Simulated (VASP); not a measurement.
Given:

```
CELL_PARAMETERS angstrom
      0.00000     2.96851     2.96851
      2.96851     0.00000     2.96851
      2.96851     2.96851     0.00000
ATOMIC_POSITIONS crystal
  Cu 0.00000 0.00000 0.00000
  I  0.25842 0.24158 0.24158
```

Calculation: PBEsol GGA, VASP's PBE PAW potentials (set 64) (plane waves; VASP). Numerical set-up: 480 eV cut-off, 8×8×8 Γ-centred mesh, Gaussian smearing of 0.050 eV, potentials Cu I.

Question: Which forces act on the atoms, in eV/Å?

Answer: 
```json
[
 {"atom": "Cu1", "Fx": "-0.165", "Fy": "0.000", "Fz": "0.000"},
 {"atom": "I2", "Fx": "0.165", "Fy": "0.000", "Fz": "0.000"}
]
```

Question: Give the stress tensor in GPa (positive for a compressed cell).

Answer: 
```
0.13  0.00  0.00
0.00  0.18  0.70
0.00  0.70  0.18
```
The pressure is its mean diagonal, 0.16 GPa.

The compound is CuI in the zinc blende structure. This cell was strained or had an atom moved on purpose.
